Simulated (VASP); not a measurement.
All values below come from PBE GGA, VASP's PBE PAW potentials (set 64) (plane waves; VASP).

Input for VASP

**INCAR**
```
SYSTEM = ZnSe(110) slab
PREC = Normal
ENCUT = 400
EDIFF = 1E-5
NELM = 100
ALGO = Normal
LREAL = .FALSE.
LASPH = .TRUE.
ISMEAR = 0
SIGMA = 0.05
GGA = PE
LMAXMIX = 4
LWAVE = .TRUE.
LCHARG = .FALSE.
NELMIN = 4
LDIPOL = .TRUE.
IDIPOL = 3
DIPOL = 0.5 0.5 0.5
IBRION = 2
ISIF = 2
NSW = 50
EDIFFG = -0.03
```

File POSCAR:
```
ZnSe(110) slab
1.0
  5.7412593462   0.0000000000   0.0000000000
  0.0000000000   4.0596829613   0.0000000000
  0.0000000000   0.0000000000  27.3675666853
Zn Se
6 6
Cartesian
  0.0000000000   0.0000000000  18.7583870277
  2.8706296731   2.0298414807  16.7285346067
  0.0000000000   0.0000000000  14.6987095532
  2.8706296731   2.0298414807  12.6688571321
  5.7412593462   0.0000000000  10.6390320786
  2.8706296731   2.0298414807   8.6091796576
  1.4353148365   0.0000000000  16.7285346067
  4.3059445096   2.0298414807  18.7583870277
  1.4353148365   0.0000000000  12.6688571321
  4.3059445096   2.0298414807  14.6987095532
  1.4353148365   0.0000000000   8.6091796576
  4.3059445096   2.0298414807  10.6390320786
```

### KPOINTS
```
Regular mesh
0
Gamma
  4 5 1
```

POTCAR, in this order: Zn Se (PBE.64 set). Program: vasp_std.

Problem. What does the run give for the energy per atom (σ→0), band gap (on the k-mesh)?

Solution. 
```json
{
  "energy per atom (σ→0)": "-2939 meV/atom",
  "band gap (on the k-mesh)": "1.62 eV"
}
```

**OSZICAR**
```
...
DAV:   4    -0.352732316027E+02   -0.89583E-07   -0.86965E-07   624   0.111E-02
  18 F= -.35273232E+02 E0= -.35273232E+02  d E =-.102290E-02
       N       E                     dE             d eps       ncg     rms          rms(c)
DAV:   1    -0.352730836623E+02    0.14785E-03   -0.43323E-01  1152   0.270E+00    0.120E-01
DAV:   2    -0.352735363289E+02   -0.45267E-03   -0.48391E-03  1304   0.295E-01    0.408E-02
DAV:   3    -0.352735354348E+02    0.89411E-06   -0.10519E-04  1344   0.115E-01    0.305E-02
DAV:   4    -0.352735355294E+02   -0.94624E-07   -0.12886E-05   768   0.888E-02
  19 F= -.35273536E+02 E0= -.35273536E+02  d E =-.303927E-03
```

The cell is a thin slab with vacuum, built from ZnSe (zinc blende): (110) face.
